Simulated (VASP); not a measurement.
All values below come from PBE GGA with D3 dispersion (Becke-Johnson damping), VASP's PBE PAW potentials (set 64) (plane waves; VASP).

A VASP calculation is set up with these files.

INCAR:
```
! general
SYSTEM  = CdI2 monolayer
PREC    = Accurate
ENCUT   = 400   ! plane-wave cut-off (eV)
LREAL   = .FALSE.   ! projection in real space or not
LASPH   = .TRUE.   ! aspherical one-centre terms

! electronic loop
EDIFF   = 1E-6
NELM    = 100   ! most electronic steps
ALGO    = Normal
LMAXMIX = 4   ! l cut-off of mixed one-centre charges

! smearing
ISMEAR  = 0
SIGMA   = 0.05

! functional
GGA     = PE
IVDW    = 12   ! D3, Becke-Johnson

! ions
IBRION  = 2   ! conjugate gradients
NSW     = 30   ! most ionic steps
ISIF    = 2
EDIFFG  = -0.02   ! ionic stop

! output
LWAVE   = .FALSE.
LCHARG  = .FALSE.
```

File POSCAR:
```
CdI2 monolayer
1
    4.4072357489     0.0000000000     0.0000000000
   -2.2036178744     3.8167784318     0.0000000000
    0.0000000000     0.0000000000    19.4371171533
I Cd
2 1
Direct
  0.6666670000   0.3333330000   0.4104712680
  0.3333330000   0.6666670000   0.5895287320
  1.0000000000   0.0000000000   0.5000000000
```

File KPOINTS:
```
K-points
0
G
  12 12 1
0 0 0
```

POTCAR, in this order: I Cd (PBE.64 set). Program: vasp_std.

Output

File OUTCAR:
```
 ion  position               nearest neighbor table
   1  0.667  0.333  0.410-   3 3.08   3 3.08   3 3.08
   2  0.333  0.667  0.590-   3 3.08   3 3.08   3 3.08
   3  0.000  0.000  0.500-   1 3.08   2 3.08   1 3.08   2 3.08   1 3.08   2 3.08
  LATTYP: Found a hexagonal cell.
 ALAT       =     4.4072357489
 C/A-ratio  =     4.4102739814
 Subroutine PRICEL returns:
 Original cell was already a primitive cell.
 Subroutine GETGRP returns: Found 12 space group operations
The static configuration has the point symmetry D_3d.
The dynamic configuration has the point symmetry D_3d.
 Subroutine INISYM returns: Found 12 space group operations
 Subroutine IBZKPT returns following result:
 Found     19 irreducible k-points:

 Following reciprocal coordinates:
            Coordinates               Weight
  0.000000  0.000000  0.000000      1.000000
  0.083333 -0.000000  0.000000      6.000000
  0.166667 -0.000000  0.000000      6.000000
  0.250000  0.000000  0.000000      6.000000
  0.333333  0.000000  0.000000      6.000000
  0.416667  0.000000  0.000000      6.000000
  0.500000  0.000000  0.000000      3.000000
...
```

OSZICAR:
```
       N       E                     dE             d eps       ncg     rms          rms(c)
DAV:   1     0.185640874562E+03    0.18564E+03   -0.79454E+03   646   0.912E+02
DAV:   2     0.107980887655E+02   -0.17484E+03   -0.17218E+03   908   0.213E+02
DAV:   3    -0.547853531168E+01   -0.16277E+02   -0.16252E+02   689   0.801E+01
DAV:   4    -0.591005329706E+01   -0.43152E+00   -0.43145E+00  1065   0.126E+01
DAV:   5    -0.591207317108E+01   -0.20199E-02   -0.20198E-02   881   0.896E-01    0.529E+00
DAV:   6    -0.555112870975E+01    0.36094E+00   -0.80178E-01   776   0.843E+00    0.466E+00
DAV:   7    -0.551893634164E+01    0.32192E-01   -0.22552E-01   881   0.297E+00    0.199E+00
DAV:   8    -0.551879608753E+01    0.14025E-03   -0.24925E-02   844   0.181E+00    0.354E-01
DAV:   9    -0.551894893962E+01   -0.15285E-03   -0.23892E-03   899   0.502E-01    0.103E-01
DAV:  10    -0.551918878174E+01   -0.23984E-03   -0.41610E-04   815   0.182E-01    0.422E-02
DAV:  11    -0.551948168816E+01   -0.29291E-03   -0.92025E-05   818   0.616E-02    0.169E-02
DAV:  12    -0.551956094472E+01   -0.79257E-04   -0.68358E-06   876   0.138E-02    0.113E-02
DAV:  13    -0.551974403353E+01   -0.18309E-03   -0.26094E-05   800   0.213E-02    0.734E-03
DAV:  14    -0.551975220562E+01   -0.81721E-05   -0.36981E-07   756   0.375E-03    0.426E-03
DAV:  15    -0.551985183957E+01   -0.99634E-04   -0.18944E-05   812   0.137E-02    0.104E-03
DAV:  16    -0.551986994883E+01   -0.18109E-04   -0.21285E-06   705   0.458E-03    0.846E-04
DAV:  17    -0.551987331177E+01   -0.33629E-05   -0.25868E-07   673   0.224E-03    0.356E-04
DAV:  18    -0.551987473670E+01   -0.14249E-05   -0.12961E-07   713   0.143E-03    0.163E-04
DAV:  19    -0.551987542098E+01   -0.68428E-06   -0.10053E-07   708   0.902E-04
   1 F= -.62055546E+01 E0= -.62055546E+01  d E =-.620555E+01
       N       E                     dE             d eps       ncg     rms          rms(c)
DAV:   1    -0.552385449494E+01   -0.39798E-02   -0.31797E-01   646   0.240E+00    0.259E-01
DAV:   2    -0.552500346103E+01   -0.11490E-02   -0.12707E-02   762   0.552E-01    0.804E-02
DAV:   3    -0.552498519190E+01    0.18269E-04   -0.16307E-04   874   0.783E-02    0.602E-02
DAV:   4    -0.552498325237E+01    0.19395E-05   -0.45268E-05   830   0.375E-02    0.200E-02
DAV:   5    -0.552498559978E+01   -0.23474E-05   -0.61812E-06   875   0.127E-02    0.850E-03
DAV:   6    -0.552498538154E+01    0.21824E-06   -0.43158E-07   633   0.417E-03
   2 F= -.62129687E+01 E0= -.62129687E+01  d E =-.741418E-02
       N       E                     dE             d eps       ncg     rms          rms(c)
DAV:   1    -0.552041513281E+01    0.45705E-02   -0.28649E+00   646   0.723E+00    0.807E-01
DAV:   2    -0.553078071269E+01   -0.10366E-01   -0.11476E-01   770   0.166E+00    0.238E-01
DAV:   3    -0.553063438906E+01    0.14632E-03   -0.14483E-03   887   0.233E-01    0.179E-01
DAV:   4    -0.553059708738E+01    0.37302E-04   -0.41785E-04   877   0.113E-01    0.545E-02
DAV:   5    -0.553060871956E+01   -0.11632E-04   -0.55224E-05   849   0.384E-02    0.251E-02
DAV:   6    -0.553060680862E+01    0.19109E-05   -0.42435E-06   884   0.123E-02    0.125E-02
DAV:   7    -0.553060706566E+01   -0.25704E-06   -0.28246E-06   787   0.803E-03
   3 F= -.62254445E+01 E0= -.62254445E+01  d E =-.198899E-01
       N       E                     dE             d eps       ncg     rms          rms(c)
DAV:   1    -0.552799981422E+01    0.26070E-02   -0.31384E-01   650   0.240E+00    0.262E-01
DAV:   2    -0.552914207714E+01   -0.11423E-02   -0.12622E-02   778   0.551E-01    0.825E-02
DAV:   3    -0.552912634571E+01    0.15731E-04   -0.16221E-04   881   0.781E-02    0.602E-02
DAV:   4    -0.552912532595E+01    0.10198E-05   -0.43918E-05   849   0.371E-02    0.191E-02
DAV:   5    -0.552912771083E+01   -0.23849E-05   -0.57297E-06   727   0.124E-02    0.833E-03
DAV:   6    -0.552912757880E+01    0.13203E-06   -0.42353E-07   604   0.411E-03
   4 F= -.62262122E+01 E0= -.62262122E+01  d E =-.206577E-01
```

File OUTCAR:
```
------------------------ aborting loop because EDIFF is reached ----------------------------------------
 Edisp (eV)   -0.69708
  FORCE on cell =-STRESS in cart. coord.  units (eV):
  Direction    XX          YY          ZZ          XY          YZ          ZX
  --------------------------------------------------------------------------------------
  Total      -1.31690    -1.31690    -0.13720    -0.00000     0.00000    -0.00000
  in kB      -6.45311    -6.45311    -0.67233    -0.00000     0.00000    -0.00000
  external pressure =       -4.53 kB  Pullay stress =        0.00 kB
  volume of cell :      326.96
      direct lattice vectors                 reciprocal lattice vectors
     4.407235749  0.000000000  0.000000000     0.226899594  0.131000531  0.000000000
    -2.203617874  3.816778432  0.000000000     0.000000000  0.262001061  0.000000000
     0.000000000  0.000000000 19.437117153     0.000000000  0.000000000  0.051447959
 POSITION                                       TOTAL-FORCE (eV/Angst)
 -----------------------------------------------------------------------------------
      2.20362      1.27226      8.04857         0.000000      0.000000     -0.003918
     -0.00000      2.54452     11.38854        -0.000000     -0.000000      0.003918
      0.00000      0.00000      9.71856         0.000000      0.000000      0.000000
 -----------------------------------------------------------------------------------
    total drift:                                0.000000      0.000000      0.000000
  FREE ENERGIE OF THE ION-ELECTRON SYSTEM (eV)
  ---------------------------------------------------
  free  energy   TOTEN  =        -6.2262122462 eV

  energy  without entropy=       -6.2262122462  energy(sigma->0) =       -6.22621225

 reached required accuracy - stopping structural energy minimisation
```
(Selected blocks of OUTCAR.)

CONTCAR:
```
CdI2 monolayer
   1.00000000000000
     4.4072357488999998    0.0000000000000000    0.0000000000000000
    -2.2036178743999999    3.8167784318000000    0.0000000000000000
     0.0000000000000000    0.0000000000000000   19.4371171533000009
  I               Cd
     2     1
Direct
     0.6666669999999968    0.3333330000000032    0.4140826506845948
     0.3333330000000032    0.6666669999999968    0.5859173493154052
     0.0000000000000000    0.0000000000000000    0.5000000000000000
```

The cell holds a wide vacuum, so values per volume refer to the whole cell.

The cell is a sheet with vacuum, built from a generated structure.
